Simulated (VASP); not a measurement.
Method: PBEsol GGA, VASP's PBE PAW potentials (set 64) (plane waves; VASP).

VASP ran on this input.

### KPOINTS
```
Automatic mesh
0
Gamma
9 9 9
0 0 0
```

### INCAR
```
SYSTEM = TlI
PREC = Accurate; ENCUT = 400; LREAL = .FALSE.
LASPH = .TRUE.
EDIFF = 1E-8; NELM = 100; ALGO = Normal
LMAXMIX = 4
ISMEAR = 0; SIGMA = 0.01
GGA = PS
IBRION = 8; NSW = 1
LWAVE = .FALSE.; LCHARG = .FALSE.
LEPSILON = .TRUE.
```

File POSCAR:
```
TlI
4.1338020
  1.0000000937   0.0000000000   0.0000000000
  0.0000000000   1.0000000937   0.0000000000
  0.0000000000   0.0000000000   1.0000000937
Tl I
1 1
Cart
  0.0000000000   0.0000000000   0.0000000000
  0.5000000468   0.5000000468   0.5000000468
```

POTCAR, in this order: Tl_d I (PBE.64 set). Program: vasp_std.

The run wrote:

OUTCAR:
```
 ion  position               nearest neighbor table
   1  0.000  0.000  0.000-   2 3.58   2 3.58   2 3.58   2 3.58   2 3.58   2 3.58   2 3.58   2 3.58
  LATTYP: Found a simple cubic cell.
 ALAT       =     4.1338023872
 Subroutine PRICEL returns:
 Original cell was already a primitive cell.
 Subroutine GETGRP returns: Found 48 space group operations
The static configuration has the point symmetry O_h .
The dynamic configuration has the point symmetry O_h .
 Subroutine INISYM returns: Found 48 space group operations
 Subroutine IBZKPT returns following result:
 Found     35 irreducible k-points:

 Following reciprocal coordinates:
            Coordinates               Weight
  0.000000  0.000000  0.000000      1.000000
  0.111111  0.000000  0.000000      6.000000
  0.222222  0.000000  0.000000      6.000000
  0.333333  0.000000  0.000000      6.000000
  0.444444  0.000000  0.000000      6.000000
  0.111111  0.111111  0.000000     12.000000
  0.222222  0.111111  0.000000     24.000000
  0.333333  0.111111  0.000000     24.000000
  0.444444  0.111111  0.000000     24.000000
  0.222222  0.222222  0.000000     12.000000
  0.333333  0.222222  0.000000     24.000000
  0.444444  0.222222  0.000000     24.000000
  0.333333  0.333333  0.000000     12.000000
  0.444444  0.333333  0.000000     24.000000
  0.444444  0.444444  0.000000     12.000000
  0.111111  0.111111  0.111111      8.000000
  0.222222  0.111111  0.111111     24.000000
  0.333333  0.111111  0.111111     24.000000
  0.444444  0.111111  0.111111     24.000000
  0.222222  0.222222  0.111111     24.000000
  0.333333  0.222222  0.111111     48.000000
  0.444444  0.222222  0.111111     48.000000
  0.333333  0.333333  0.111111     24.000000
  0.444444  0.333333  0.111111     48.000000
  0.444444  0.444444  0.111111     24.000000
...
```

**OSZICAR**
```
...
RMM:   1    -0.133078654521E+01   -0.13308E+01   -0.53495E+00  1881   0.424E+00
RMM:   2    -0.138188829938E+01   -0.51102E-01   -0.31630E-02  1586   0.777E-01
RMM:   3    -0.138219621094E+01   -0.30791E-03   -0.42557E-04  1579   0.117E-01
RMM:   4    -0.138220091932E+01   -0.47084E-05   -0.14057E-05  1614   0.161E-02
RMM:   5    -0.138220094618E+01   -0.26860E-07   -0.47332E-07  1626   0.353E-03
RMM:   6    -0.138220094998E+01   -0.38000E-08   -0.24913E-08  1424   0.578E-04
 Linear response to external field (no local field effect), progress :
  Direction:   3
       N       E                     dE             d eps       ncg     rms          rms(c)
RMM:   1    -0.158300202978E+01   -0.15830E+01   -0.65345E+00  1834   0.439E+00
RMM:   2    -0.165350246298E+01   -0.70500E-01   -0.33493E-02  1579   0.795E-01
RMM:   3    -0.165385349230E+01   -0.35103E-03   -0.44282E-04  1560   0.114E-01
RMM:   4    -0.165385896699E+01   -0.54747E-05   -0.11672E-05  1587   0.148E-02
RMM:   5    -0.165385907278E+01   -0.10579E-06   -0.37153E-07  1598   0.299E-03
RMM:   6    -0.165385907674E+01   -0.39623E-08   -0.14352E-08  1322   0.479E-04
 Linear response to external field, progress :
  Direction:   1
       N       E                     dE             d eps       ncg     rms          rms(c)
RMM:   1    -0.138390815350E+01   -0.13839E+01   -0.57029E+00  3950   0.429E+00
RMM:   2    -0.143757006045E+01   -0.53662E-01   -0.32593E-02  3373   0.799E-01    0.210E+00
RMM:   3    -0.135352256766E+01    0.84047E-01   -0.10317E-01  2903   0.199E+00    0.108E+00
RMM:   4    -0.139628431669E+01   -0.42762E-01   -0.95784E-02  3277   0.179E+00    0.280E-01
RMM:   5    -0.142285330112E+01   -0.26569E-01   -0.23122E-03  3328   0.338E-01    0.474E-02
RMM:   6    -0.142621282703E+01   -0.33595E-02   -0.71315E-05  3393   0.568E-02    0.197E-02
RMM:   7    -0.142850108495E+01   -0.22883E-02   -0.13635E-05  3376   0.260E-02    0.714E-03
RMM:   8    -0.142863310671E+01   -0.13202E-03   -0.15040E-06  3369   0.628E-03    0.104E-03
RMM:   9    -0.142860349719E+01    0.29610E-04   -0.12875E-06  3474   0.126E-03    0.348E-04
RMM:  10    -0.142860313474E+01    0.36245E-06    0.73307E-08  3104   0.331E-04    0.106E-04
RMM:  11    -0.142860471912E+01   -0.15844E-05   -0.69436E-08  2856   0.171E-04    0.304E-05
RMM:  12    -0.142860521451E+01   -0.49539E-06   -0.19016E-07  1247   0.421E-05    0.549E-06
 Linear response to external field, progress :
  Direction:   2
       N       E                     dE             d eps       ncg     rms          rms(c)
RMM:   1    -0.138390129012E+01   -0.13839E+01   -0.57028E+00  3954   0.429E+00
RMM:   2    -0.143756983014E+01   -0.53669E-01   -0.32502E-02  3372   0.799E-01    0.210E+00
RMM:   3    -0.135352255562E+01    0.84047E-01   -0.10311E-01  2902   0.199E+00    0.108E+00
RMM:   4    -0.139628263562E+01   -0.42760E-01   -0.95728E-02  3278   0.179E+00    0.280E-01
RMM:   5    -0.142285198749E+01   -0.26569E-01   -0.23108E-03  3331   0.338E-01    0.474E-02
RMM:   6    -0.142621268344E+01   -0.33607E-02   -0.71180E-05  3395   0.568E-02    0.198E-02
RMM:   7    -0.142850140826E+01   -0.22887E-02   -0.13579E-05  3381   0.260E-02    0.714E-03
RMM:   8    -0.142863326507E+01   -0.13186E-03   -0.12188E-06  3378   0.629E-03    0.103E-03
RMM:   9    -0.142860343370E+01    0.29831E-04   -0.20545E-07  3469   0.126E-03    0.347E-04
RMM:  10    -0.142860311648E+01    0.31722E-06   -0.64985E-07  3096   0.331E-04    0.107E-04
RMM:  11    -0.142860470069E+01   -0.15842E-05   -0.22954E-07  2862   0.171E-04    0.306E-05
RMM:  12    -0.142860517577E+01   -0.47508E-06   -0.14446E-07  1241   0.425E-05    0.560E-06
 Linear response to external field, progress :
  Direction:   3
       N       E                     dE             d eps       ncg     rms          rms(c)
RMM:   1    -0.138388504997E+01   -0.13839E+01   -0.57027E+00  3947   0.429E+00
RMM:   2    -0.143757002895E+01   -0.53685E-01   -0.32495E-02  3372   0.800E-01    0.210E+00
RMM:   3    -0.135351274819E+01    0.84057E-01   -0.10309E-01  2904   0.199E+00    0.108E+00
RMM:   4    -0.139628835724E+01   -0.42776E-01   -0.95827E-02  3275   0.179E+00    0.280E-01
RMM:   5    -0.142285554152E+01   -0.26567E-01   -0.23162E-03  3329   0.338E-01    0.474E-02
RMM:   6    -0.142620862397E+01   -0.33531E-02   -0.71344E-05  3390   0.568E-02    0.198E-02
RMM:   7    -0.142849939731E+01   -0.22908E-02   -0.13592E-05  3379   0.260E-02    0.715E-03
RMM:   8    -0.142863325873E+01   -0.13386E-03   -0.10550E-06  3372   0.630E-03    0.104E-03
RMM:   9    -0.142860344079E+01    0.29818E-04    0.46991E-07  3478   0.127E-03    0.347E-04
RMM:  10    -0.142860306620E+01    0.37459E-06    0.25866E-07  3110   0.331E-04    0.107E-04
RMM:  11    -0.142860470257E+01   -0.16364E-05   -0.23687E-08  2845   0.172E-04    0.304E-05
RMM:  12    -0.142860518901E+01   -0.48644E-06   -0.49141E-08  1255   0.425E-05    0.563E-06
 Linear response DOF=           2
 Linear response progress:
  Degree of freedom:   1/  2
       N       E                     dE             d eps       ncg     rms          rms(c)
RMM:   1    -0.340758291665E+00   -0.34076E+00   -0.24893E-01  3365   0.413E+00
RMM:   2    -0.341681505881E+00   -0.92321E-03   -0.27581E-03  3196   0.461E-01    0.370E-02
RMM:   3    -0.341469661217E+00    0.21184E-03   -0.47877E-05  3686   0.593E-02    0.208E-02
RMM:   4    -0.341196926855E+00    0.27273E-03   -0.82987E-06  3569   0.200E-02    0.320E-03
RMM:   5    -0.341204972426E+00   -0.80456E-05   -0.13273E-07  3760   0.255E-03    0.211E-03
RMM:   6    -0.341211185871E+00   -0.62134E-05   -0.19844E-07  3517   0.317E-03    0.492E-04
RMM:   7    -0.341212901280E+00   -0.17154E-05   -0.34061E-09  3781   0.461E-04    0.210E-04
RMM:   8    -0.341213891921E+00   -0.99064E-06   -0.23442E-09  3615   0.311E-04    0.298E-05
RMM:   9    -0.341213992328E+00   -0.10041E-06   -0.13632E-09  3879   0.569E-05    0.805E-06
RMM:  10    -0.341213994831E+00   -0.25034E-08    0.60284E-12  3857   0.111E-05    0.478E-06
 Linear response progress:
  Degree of freedom:   2/  2
       N       E                     dE             d eps       ncg     rms          rms(c)
RMM:   1    -0.826105941907E-01   -0.82611E-01    0.59158E-02  4330   0.111E+00
RMM:   2    -0.823028905778E-01    0.30770E-03   -0.16818E-03  3247   0.221E-01    0.372E-02
RMM:   3    -0.825163381698E-01   -0.21345E-03   -0.78042E-05  3222   0.435E-02    0.265E-02
RMM:   4    -0.827373007644E-01   -0.22096E-03   -0.16059E-05  3256   0.224E-02    0.465E-03
RMM:   5    -0.827630759496E-01   -0.25775E-04   -0.55770E-07  3330   0.484E-03    0.205E-03
RMM:   6    -0.827532514682E-01    0.98245E-05   -0.12590E-07  3223   0.198E-03    0.295E-04
RMM:   7    -0.827579677786E-01   -0.47163E-05   -0.98496E-09  3334   0.542E-04    0.216E-04
RMM:   8    -0.827565339268E-01    0.14339E-05   -0.78501E-11  3353   0.140E-04    0.361E-05
RMM:   9    -0.827563116717E-01    0.22226E-06    0.61038E-09  3248   0.310E-05    0.192E-05
RMM:  10    -0.827564138300E-01   -0.10216E-06   -0.15039E-08  3434   0.153E-05    0.212E-06
RMM:  11    -0.827564391393E-01   -0.25309E-07   -0.64678E-10  2864   0.418E-06    0.739E-07
RMM:  12    -0.827564383443E-01    0.79505E-09    0.14128E-08  1788   0.145E-06    0.890E-07
 Linear response finished
```

### OUTCAR
```
------------------------ aborting loop because EDIFF is reached ----------------------------------------

 HEAD OF MICROSCOPIC STATIC DIELECTRIC TENSOR (INDEPENDENT PARTICLE, excluding Hartree and local field effects)
 ------------------------------------------------------
           8.367060    -0.000000     0.000000
           0.000000     8.367060     0.000000
           0.000000     0.000000     8.367060
 ------------------------------------------------------

 MACROSCOPIC STATIC DIELECTRIC TENSOR (including local field effects in DFT)
 ------------------------------------------------------
           7.720992     0.000000    -0.000000
           0.000000     7.720992     0.000000
          -0.000000     0.000000     7.720992
 ------------------------------------------------------

 PIEZOELECTRIC TENSOR (including local field effects)  for field in x, y, z        (e  Angst)
          XX          YY          ZZ          XY          YZ          ZX
  --------------------------------------------------------------------------------
  x     0.00000     0.00000     0.00000     0.00000     0.00000     0.00000
  y     0.00000     0.00000     0.00000     0.00000     0.00000     0.00000
  z     0.00000     0.00000     0.00000     0.00000     0.00000     0.00000

 PIEZOELECTRIC TENSOR (including local field effects)  for field in x, y, z        (C/m^2)
          XX          YY          ZZ          XY          YZ          ZX
  --------------------------------------------------------------------------------
  x     0.00000     0.00000     0.00000     0.00000     0.00000     0.00000
  y     0.00000     0.00000     0.00000     0.00000     0.00000     0.00000
  z     0.00000     0.00000     0.00000     0.00000     0.00000     0.00000

 BORN EFFECTIVE CHARGES (including local field effects) (in |e|, cummulative output)
 ---------------------------------------------------------------------------------
 ion    1
    1     2.28788    -0.00000     0.00000
    2     0.00000     2.28788     0.00000
    3     0.00000    -0.00000     2.28788
 ion    2
    1    -2.28788     0.00000    -0.00000
    2     0.00000    -2.28788    -0.00000
    3    -0.00000     0.00000    -2.28788

   1 f  =    0.989447 THz     6.216878 2PiTHz   33.004393 cm-1     4.092021 meV
             X         Y         Z           dx          dy          dz
      0.000000  0.000000  0.000000    -0.572745    0.217089    0.000000
      2.066901  2.066901  2.066901     0.739151   -0.280162    0.000000

   2 f  =    0.989447 THz     6.216878 2PiTHz   33.004393 cm-1     4.092021 meV
             X         Y         Z           dx          dy          dz
      0.000000  0.000000  0.000000    -0.217089   -0.572745    0.000000
      2.066901  2.066901  2.066901     0.280162    0.739151    0.000000

   3 f  =    0.989447 THz     6.216878 2PiTHz   33.004393 cm-1     4.092021 meV
             X         Y         Z           dx          dy          dz
      0.000000  0.000000  0.000000    -0.000000    0.000000   -0.612507
      2.066901  2.066901  2.066901    -0.000000    0.000000    0.790465

   4 f/i=    0.008058 THz     0.050632 2PiTHz    0.268799 cm-1     0.033327 meV
             X         Y         Z           dx          dy          dz
      0.000000  0.000000  0.000000    -0.091766   -0.779739   -0.091766
      2.066901  2.066901  2.066901    -0.071107   -0.604196   -0.071107

   5 f/i=    0.008058 THz     0.050632 2PiTHz    0.268799 cm-1     0.033327 meV
             X         Y         Z           dx          dy          dz
      0.000000  0.000000  0.000000    -0.558943    0.000000    0.558943
      2.066901  2.066901  2.066901    -0.433108    0.000000    0.433108

   6 f/i=    0.008058 THz     0.050632 2PiTHz    0.268799 cm-1     0.033327 meV
             X         Y         Z           dx          dy          dz
      0.000000  0.000000  0.000000     0.551359   -0.129777    0.551359
      2.066901  2.066901  2.066901     0.427231   -0.100560    0.427231

 MACROSCOPIC STATIC DIELECTRIC TENSOR IONIC CONTRIBUTION
 ------------------------------------------------------
          42.919744     0.000000     0.000000
           0.000000    42.919744    -0.000000
           0.000000    -0.000000    42.919744
 ------------------------------------------------------

 ELASTIC MODULI CONTR FROM IONIC RELAXATION (kBar)
 Direction    XX          YY          ZZ          XY          YZ          ZX
 --------------------------------------------------------------------------------
 XX           0.0000      0.0000      0.0000      0.0000      0.0000      0.0000
 YY           0.0000      0.0000      0.0000      0.0000      0.0000      0.0000
 ZZ           0.0000      0.0000      0.0000      0.0000      0.0000      0.0000
 XY           0.0000      0.0000      0.0000      0.0000      0.0000      0.0000
 YZ           0.0000      0.0000      0.0000      0.0000      0.0000      0.0000
 ZX           0.0000      0.0000      0.0000      0.0000      0.0000      0.0000
 --------------------------------------------------------------------------------

 PIEZOELECTRIC TENSOR IONIC CONTR  for field in x, y, z        (C/m^2)
          XX          YY          ZZ          XY          YZ          ZX
  --------------------------------------------------------------------------------
  x     0.00000     0.00000     0.00000     0.00000     0.00000     0.00000
  y     0.00000     0.00000     0.00000     0.00000     0.00000     0.00000
  z     0.00000     0.00000     0.00000     0.00000     0.00000     0.00000
```
(Selected blocks of OUTCAR.)

The dielectric response may not be converged in the k-mesh; for small gaps it tends to come out too large.

The structure comes from a computed database's TlI entry (Pm-3m); how it stands against other phases isn't given here. It was relaxed first, which changed the volume by -7 %.
